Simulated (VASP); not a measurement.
# MgCO2 in VASP: a series of runs

One slab, MgCO2, is run at these levels: PBE+D3(BJ); tasks: single point.

All numbers are computed with VASP 6.6.1; they aren't measurements. Logs are shortened: lines on timing, memory, paths and dates and some standing lists are left out, and cuts for length are marked.

### Step 1. The cell of the first run

The cell holds a slab with vacuum, 4 atoms: a = 3.295 Å, b = 3.295 Å, c = 19.150 Å, α = 90.00°, β = 90.00°, γ = 120.00°.

The cell was built by a generator and needn't be a form met in nature.

### Step 2. Single point, PBE+D3(BJ) (CO held 3.40 Å above the top plane over (1/6, 4/6) of the surface cell)

Contents of INCAR:

```
SYSTEM = MgCO2
ALGO = Fast
DIPOL = 0.5 0.5 0.313
EDIFF = 1E-7
ENCUT = 520
GGA = PE
IDIPOL = 3
ISIF = 2
ISMEAR = 0
IVDW = 12
LASPH = .True.
LCHARG = .True.
LDIPOL = .True.
LELF = .True.
LREAL = .False.
LVACPOTAV = .True.
LVHAR = .True.
LWAVE = .False.
NBANDS = 17
NELM = 100
PREC = Accurate
SIGMA = 0.05
```

Contents of KPOINTS:

```
k-points
0
Gamma
  9 9 1
  0 0 0
```

Contents of POSCAR:

```
MgCO2
1.0
    3.2945171172      0.0000000000      0.0000000000
   -1.6472585586      2.8531355167      0.0000000000
    0.0000000000      0.0000000000     19.1500000000
Mg O C
1 2 1
Direct
    0.3333333333      0.6666666667      0.2088772846
    0.6666666667      0.3333333333      0.2088772846
    0.5000000000      1.3333333333      0.3864229765
    0.5000000000      1.3333333333      0.4464751958
```

Potentials or basis: VASP PAW PBE potentials, release 64 (Mg, O, C).

The run is started by

```bash
$ cat potpaw_PBE.64/Mg/POTCAR potpaw_PBE.64/O/POTCAR potpaw_PBE.64/C/POTCAR > POTCAR
$ mpirun -np 1 vasp_std > vasp.out
```

OUTCAR:

```text
SYSTEM = MgCO2
   EDIFF = 1E-7
   ENCUT = 520
   GGA = PE
   ISIF = 2
   ISMEAR = 0
   IVDW = 12
   LASPH = .True.
   LREAL = .False.
   NELM = 100
   PREC = Accurate
 IVDW          = 12

 ion  position               nearest neighbor table
   1  0.333  0.667  0.209-   2 1.90   2 1.90   2 1.90
   2  0.667  0.333  0.209-   1 1.90   1 1.90   1 1.90
   3  0.500  0.333  0.386-   4 1.15
   4  0.500  0.333  0.446-   3 1.15

  LATTYP: Found a hexagonal cell.
 ALAT       =     3.2945171172
 C/A-ratio  =     5.8126879657

  Lattice vectors:

 A1 = (   3.2945171172,   0.0000000000,   0.0000000000)
 A2 = (  -1.6472585586,   2.8531355167,   0.0000000000)
 A3 = (   0.0000000000,   0.0000000000,  19.1500000000)

Analysis of symmetry for initial positions (statically):
=====================================================================
 Subroutine PRICEL returns:
 Original cell was already a primitive cell.

 Routine SETGRP: Setting up the symmetry group for a
 hexagonal supercell.

 Subroutine GETGRP returns: Found  1 space group operations
 (whereof  1 operations were pure point group operations)
 out of a pool of 24 trial point group operations.

The static configuration has the point symmetry C_1 .

Analysis of symmetry for dynamics (positions and initial velocities):
=====================================================================
 Subroutine PRICEL returns:
 Original cell was already a primitive cell.

 Routine SETGRP: Setting up the symmetry group for a
 hexagonal supercell.

 Subroutine GETGRP returns: Found  1 space group operations
 (whereof  1 operations were pure point group operations)
 out of a pool of 24 trial point group operations.

The dynamic configuration has the point symmetry C_1 .

 Subroutine INISYM returns: Found  1 space group operations
 (whereof  1 operations are pure point group operations),
 and found     1 'primitive' translations

----------------------------------------------------------------------------------------

                                     Primitive cell

  volume of cell :     180.0043

  direct lattice vectors                    reciprocal lattice vectors
     3.294517117  0.000000000  0.000000000     0.303534620  0.175245794  0.000000000
    -1.647258559  2.853135517  0.000000000     0.000000000  0.350491589  0.000000000
     0.000000000  0.000000000 19.150000000     0.000000000  0.000000000  0.052219321

  length of vectors
     3.294517117  3.294517117 19.150000000     0.350491589  0.350491589  0.052219321

  position of ions in fractional coordinates (direct lattice)
     0.333333333  0.666666667  0.208877285
     0.666666667  0.333333333  0.208877285
     0.500000000  0.333333333  0.386422977
     0.500000000  0.333333333  0.446475196

  ion indices of the primitive-cell ions
   primitive index   ion index
                 1           1
                 2           2
                 3           3
                 4           4

----------------------------------------------------------------------------------------

 KPOINTS: k-points

Automatic generation of k-mesh.
 Grid dimensions read from file:
 generate k-points for:    9    9    1

 Generating k-lattice:

  Cartesian coordinates                     Fractional coordinates (reciprocal lattice)
     0.033726069  0.019471755  0.000000000     0.111111111  0.000000000  0.000000000
     0.000000000  0.038943510  0.000000000     0.000000000  0.111111111  0.000000000
     0.000000000  0.000000000  0.052219321     0.000000000  0.000000000  1.000000000

  Length of vectors
     0.038943510  0.038943510  0.052219321

  Shift w.r.t. Gamma in fractional coordinates (k-lattice)
     0.000000000  0.000000000  0.000000000

 Subroutine IBZKPT returns following result:
 ===========================================

 Found     41 irreducible k-points:

 Following reciprocal coordinates:
            Coordinates               Weight
  0.000000  0.000000  0.000000      1.000000
  0.111111 -0.000000  0.000000      2.000000
  0.000000  0.111111  0.000000      2.000000
 -0.111111  0.111111  0.000000      2.000000
  0.222222 -0.000000  0.000000      2.000000
  0.000000  0.222222  0.000000      2.000000
[... 16 lines left out ...]
  0.333333  0.111111  0.000000      2.000000
 -0.111111  0.444444  0.000000      2.000000
 [... further k-points ...]
   k-points           NKPTS =     41   k-points in BZ     NKDIM =     41   number of bands    NBANDS=     17
   number of dos      NEDOS =    301   number of ions     NIONS =      4
   total plane-waves  NPLWV = 112896
   dimension x,y,z NGX =    28 NGY =   28 NGZ =  144
   dimension x,y,z NGXF=    56 NGYF=   56 NGZF=  288
   ions per type =               1   2   1
   NGX,Y,Z   is equivalent  to a cutoff of  14.13, 14.13, 12.50 a.u.
   NGXF,Y,Z  is equivalent  to a cutoff of  28.26, 28.26, 25.00 a.u.
 SYSTEM =  MgCO2
   PREC   = accura    normal or accurate (medium, high low for compatibility)
   ISTART =      0    job   : 0-new  1-cont  2-samecut
   ICHARG =      2    charge: 1-file 2-atom 10-const
   ISPIN  =      1    spin polarized calculation?
   LNONCOLLINEAR =      F non collinear calculations
   LSORBIT =      F    spin-orbit coupling
   LASPH  =      T    aspherical Exc in radial PAW
   ENCUT  =  520.0 eV  38.22 Ry    6.18 a.u.   6.13  6.13 35.61*2*pi/ulx,y,z
   NELM   =    100;   NELMIN=  2; NELMDL= -5     # of ELM steps
   EDIFF  = 0.1E-06   stopping-criterion for ELM
   LREAL  =      F    real-space projection
   EDIFFG = 0.1E-05   stopping-criterion for IOM
   NSW    =      0    number of steps for IOM
   IBRION =     -1    ionic relax: 0-MD 1-quasi-New 2-CG
   NFREE  =      0    steps in history (QN), initial steepest desc. (CG)
   ISIF   =      2    stress and relaxation
   ISYM   =      2    0-nonsym 1-usesym 2-fastsym
   POTIM  = 0.5000    time-step for ionic-motion
   TEBEG  =    0.0;   TEEND  =   0.0 temperature during run
   PSTRESS=    0.0 pullay stress
   NELECT =      18.0000    total number of electrons
   NUPDOWN=      -1.0000    fix difference up-down
   EMIN   =  10.00;   EMAX   =-10.00  energy-range for DOS
   EFERMI =   0.00;   METHOD = LEGACY
   ISMEAR =     0;   SIGMA  =   0.05  broadening in eV -4-tet -1-fermi 0-gaus
   EFERMI_NEDOS =   21; number of points for ismear=-14 and -15
   IALGO  =     68    algorithm
   IMIX   =      4    mixing-type and parameters
     AMIX     =   0.40;   BMIX     =  1.00
     AMIX_MAG =   1.60;   BMIX_MAG =  1.00
  volume/ion in A,a.u.               =      45.00       303.68
  Fermi-wavevector in a.u.,A,eV,Ry     =   0.759868  1.435942  7.855990  0.577399
  Thomas-Fermi vector in A             =   1.858758
   LORBIT       =      0    0 simple, 1 ext, 2 COOP (PROOUT), +10 PAW based schemes
   GGA     = PE    functional components
   LHFCALC =     F    Hartree Fock is set to
   AEXX    =    0.0000 exact exchange contribution
   IVDW    =    12    specifies the selected vdW correction
   LEPSILON=     F    determine dielectric tensor
   LRPA    =     F    only Hartree local field effects (RPA)
 non-spin polarized calculation
 RMM-DIIS sequential band-by-band and
 Gauss-broadening in eV      SIGMA  =   0.05
  energy-cutoff  :      520.00
  volume of cell :      180.00
 maximum number of plane-waves:      4914
 NGX is ok and might be reduce to    28
   NGX = 13   NGY = 13   NGZ = 71

 dipolmoment           0.000000      0.000000     -0.007909 electrons x Angstroem

 number of electron      17.9999999 magnetization

 dipolmoment           0.000000      0.000000      0.018393 electrons x Angstroem

 Free energy of the ion-electron system (eV)
  ---------------------------------------------------
  ext. energy  EPLUGINS =         0.00000000
  ---------------------------------------------------
  free energy    TOTEN  =       -25.67519078 eV

  energy without entropy =      -25.67519078  energy(sigma->0) =      -25.67519078

 E-fermi :  -3.5404     XC(G=0):  -3.4593

 val. band max:       -3.8031607343   @ k =   0.3333   0.3333   0.0000
 cond. band min:      -2.0390085658   @ k =   0.0000   0.4444   0.0000
 fundamental gap:      1.7641521685
 Fermi energy:        -3.5404164079

 k-point     1 :       0.0000    0.0000    0.0000
  band No.  band energies     occupation
      1     -28.0216      2.00000
      2     -19.1560      2.00000
      3     -13.0286      2.00000
      4      -9.8966      2.00000
      5      -9.8931      2.00000
      6      -8.6483      2.00000
[... 9 lines left out ...]
     16       3.4684      0.00000
     17       3.9355      0.00000

 k-point     2 :       0.1111   -0.0000    0.0000
  band No.  band energies     occupation
      1     -28.0055      2.00000
      2     -19.1098      2.00000
      3     -12.9911      2.00000
      4     -10.0999      2.00000
      5      -9.9268      2.00000
      6      -8.4733      2.00000
[... 9 lines left out ...]
     16       3.7370      0.00000
     17       4.1596      0.00000

 k-point     3 :       0.0000    0.1111    0.0000
  band No.  band energies     occupation
      1     -28.0055      2.00000
      2     -19.1098      2.00000
      3     -12.9910      2.00000
      4     -10.1025      2.00000
      5      -9.9242      2.00000
      6      -8.4733      2.00000
[... 9 lines left out ...]
     16       3.7362      0.00000
     17       4.1601      0.00000

 k-point     4 :      -0.1111    0.1111    0.0000
  band No.  band energies     occupation
      1     -28.0055      2.00000
      2     -19.1098      2.00000
      3     -12.9910      2.00000
      4     -10.1027      2.00000
      5      -9.9240      2.00000
      6      -8.4732      2.00000
[... 9 lines left out ...]
     16       3.7364      0.00000
     17       4.1599      0.00000
[... 343 lines left out ...]
      1     -27.9328      2.00000
      2     -18.8968      2.00000
      3     -12.8201      2.00000
      4     -10.7281      2.00000
      5     -10.1094      2.00000
      6      -7.8736      2.00000
[... 9 lines left out ...]
     16       5.0250      0.00000
     17       7.1035      0.00000

 k-point    23 :       0.3333    0.1111    0.0000
  band No.  band energies     occupation
      1     -27.8937      2.00000
      2     -18.7791      2.00000
      3     -12.7267      2.00000
      4     -10.9884      2.00000
      5     -10.2112      2.00000
      6      -7.5698      2.00000
[... 9 lines left out ...]
     16       5.8462      0.00000
     17       6.1426      0.00000

 k-point    24 :      -0.1111    0.4444    0.0000
  band No.  band energies     occupation
      1     -27.8936      2.00000
      2     -18.7791      2.00000
      3     -12.7260      2.00000
      4     -10.9923      2.00000
      5     -10.2082      2.00000
      6      -7.5694      2.00000
[... 9 lines left out ...]
     16       5.7907      0.00000
     17       6.2290      0.00000

 [... further k-points ...]

------------------------ aborting loop because EDIFF is reached ----------------------------------------

 Edisp (eV)   -0.32581

 E8    (eV) :    -0.1149

  FORCE on cell =-STRESS in cart. coord.  units (eV):
  Direction    XX          YY          ZZ          XY          YZ          ZX
  --------------------------------------------------------------------------------------
  -------------------------------------------------------------------------------------
  Total       0.23986     0.22789    -0.88726     0.00281     0.00435    -0.04331
  in kB       2.13494     2.02835    -7.89733     0.02499     0.03873    -0.38550
  external pressure =       -1.24 kB  Pullay stress =        0.00 kB

 VOLUME and BASIS-vectors are now :
 -----------------------------------------------------------------------------
  energy-cutoff  :      520.00
  volume of cell :      180.00
      direct lattice vectors                 reciprocal lattice vectors
     3.294517117  0.000000000  0.000000000     0.303534620  0.175245794  0.000000000
    -1.647258559  2.853135517  0.000000000     0.000000000  0.350491589  0.000000000
     0.000000000  0.000000000 19.150000000     0.000000000  0.000000000  0.052219321

 POSITION                                       TOTAL-FORCE (eV/Angst)
 -----------------------------------------------------------------------------------
     -0.00000      1.90209      4.00000         0.001563     -0.001571     -0.005646
      1.64726      0.95105      4.00000         0.013753     -0.000115      0.000209
      1.09817      0.95105      7.40000        -0.022774      0.002508      0.728643
      1.09817      0.95105      8.55000         0.007458     -0.000822     -0.723206
 -----------------------------------------------------------------------------------
    total drift:                               -0.000179      0.000301      0.001217

  FREE ENERGIE OF THE ION-ELECTRON SYSTEM (eV)
  ---------------------------------------------------
  free  energy   TOTEN  =       -26.0010043140 eV

  energy  without entropy=      -26.0010043140  energy(sigma->0) =      -26.00100431

 vacuum level on the upper side and lower side of the slab         2.100         1.746
```

Wall time 2 min (1 thread of Intel Xeon 6975P-C (Granite Rapids), shared host); peak memory 0.41 GiB.

What came out:

* Free energy: -26.0010 eV
* Largest force: 0.729 eV/Å
* Band gap on the k mesh: 1.76 eV, indirect (least direct gap 1.85 eV)
* Dispersion energy per atom: -0.081 eV
* Ionisation potential of the upper face: 5.90 eV

Forces in eV/Å, atoms in the order of the input:
```
Mg   0.002 -0.002 -0.006
O    0.014  0.000  0.000
O   -0.023  0.003  0.729
C    0.007 -0.001 -0.723
```

Caveat: the standard files for N, O and F lose accuracy on very short bonds.

### Step 3. Single point, PBE+D3(BJ) (CO held 3.40 Å above the top plane over (2/6, 1/6) of the surface cell)

Contents of INCAR:

```
  PREC = Accurate
  ENCUT = 520
  EDIFF = 1E-6
  ISMEAR = 0
  SIGMA = 0.05
  LREAL = F
  LASPH = T
  NELM = 100
  ALGO = Normal
  ISIF = 2
  LWAVE = F
  LCHARG = F
  LDIPOL = T
  IDIPOL = 3
  DIPOL = 0.5 0.5 0.313
  GGA = PE
  IVDW = 12
  NBANDS = 17
```

Contents of KPOINTS:

```
regular mesh
0
Gamma
  9 9 1
```

Changes to POSCAR since step 2:

```diff
@@ -10,3 +10,3 @@
     0.6666666667      0.3333333333      0.2088772846
-    0.5000000000      1.3333333333      0.3864229765
-    0.5000000000      1.3333333333      0.4464751958
+    0.6666666667      0.8333333333      0.3864229765
+    0.6666666667      0.8333333333      0.4464751958
```

Potentials or basis: VASP PAW PBE potentials, release 64 (Mg, O, C).

The run is started by

```bash
$ cat potpaw_PBE.64/Mg/POTCAR potpaw_PBE.64/O/POTCAR potpaw_PBE.64/C/POTCAR > POTCAR
$ mpirun -np 1 vasp_std > vasp.out
```

OUTCAR:

```text
PREC = Accurate
   ENCUT = 520
   EDIFF = 1E-6
   ISMEAR = 0
   LREAL = F
   LASPH = T
   NELM = 100
   ISIF = 2
   GGA = PE
   IVDW = 12
 IVDW          = 12

 ion  position               nearest neighbor table
   1  0.333  0.667  0.209-   2 1.90   2 1.90   2 1.90
   2  0.667  0.333  0.209-   1 1.90   1 1.90   1 1.90
   3  0.667  0.833  0.386-   4 1.15
   4  0.667  0.833  0.446-   3 1.15

  LATTYP: Found a hexagonal cell.
 ALAT       =     3.2945171172
 C/A-ratio  =     5.8126879657

  Lattice vectors:

 A1 = (   3.2945171172,   0.0000000000,   0.0000000000)
 A2 = (  -1.6472585586,   2.8531355167,   0.0000000000)
 A3 = (   0.0000000000,   0.0000000000,  19.1500000000)

Analysis of symmetry for initial positions (statically):
=====================================================================
 Subroutine PRICEL returns:
 Original cell was already a primitive cell.

 Routine SETGRP: Setting up the symmetry group for a
 hexagonal supercell.

 Subroutine GETGRP returns: Found  2 space group operations
 (whereof  2 operations were pure point group operations)
 out of a pool of 24 trial point group operations.

The static configuration has the point symmetry C_1h.
[... 179 lines left out ...]
      1     -28.0223      2.00000
      2     -19.1674      2.00000
      3     -13.0494      2.00000
      4      -9.8980      2.00000
      5      -9.8916      2.00000
      6      -8.6485      2.00000
[... 457 lines left out ...]
      4     -10.9436      2.00000
      5     -10.4684      2.00000
      6      -7.3870      2.00000
[... 9 lines left out ...]
     16       6.0249      0.00000
     17       6.4651      0.00000

 [... further k-points ...]

------------------------ aborting loop because EDIFF is reached ----------------------------------------

 vacuum level on the upper side and lower side of the slab       (xc-potential included)        -0.037        -0.396

 Edisp (eV)   -0.32556

 E8    (eV) :    -0.1147

  FORCE on cell =-STRESS in cart. coord.  units (eV):
  Direction    XX          YY          ZZ          XY          YZ          ZX
  --------------------------------------------------------------------------------------
  -------------------------------------------------------------------------------------
  Total       0.24257     0.26632    -1.03082    -0.02057    -0.00888    -0.01538
  in kB       2.15902     2.37047    -9.17512    -0.18312    -0.07904    -0.13690
  external pressure =       -1.55 kB  Pullay stress =        0.00 kB

 VOLUME and BASIS-vectors are now :
 -----------------------------------------------------------------------------
  energy-cutoff  :      520.00
  volume of cell :      180.00
      direct lattice vectors                 reciprocal lattice vectors
     3.294517117  0.000000000  0.000000000     0.303534620  0.175245794  0.000000000
    -1.647258559  2.853135517  0.000000000     0.000000000  0.350491589  0.000000000
     0.000000000  0.000000000 19.150000000     0.000000000  0.000000000  0.052219321

 POSITION                                       TOTAL-FORCE (eV/Angst)
 -----------------------------------------------------------------------------------
     -0.00000      1.90209      4.00000         0.005436      0.003139      0.026039
      1.64726      0.95105      4.00000        -0.000047     -0.000027      0.008498
      0.82363      2.37761      7.40000        -0.008045     -0.004645      0.696190
      0.82363      2.37761      8.55000         0.002656      0.001533     -0.730727
 -----------------------------------------------------------------------------------
    total drift:                               -0.000065     -0.000035      0.000991

  FREE ENERGIE OF THE ION-ELECTRON SYSTEM (eV)
  ---------------------------------------------------
  free  energy   TOTEN  =       -26.0148191906 eV

  energy  without entropy=      -26.0148191906  energy(sigma->0) =      -26.01481919

 vacuum level on the upper side and lower side of the slab         1.980         1.607
```

It took 62 s on 1 thread of Intel Xeon 6975P-C (Granite Rapids), shared host; peak memory 0.37 GiB.

Results:

| Quantity | Value |
| --- | --- |
| Free energy | -26.0148 eV |
| Largest force | 0.731 eV/Å |
| Band gap on the k mesh | 1.78 eV, indirect (least direct gap 1.87 eV) |
| Dispersion energy per atom | -0.081 eV |

Forces on the atoms (eV/Å):
```
Mg   0.005  0.003  0.026
O    0.000  0.000  0.008
O   -0.008 -0.005  0.696
C    0.003  0.002 -0.731
```

Caveat: the standard files for N, O and F lose accuracy on very short bonds.
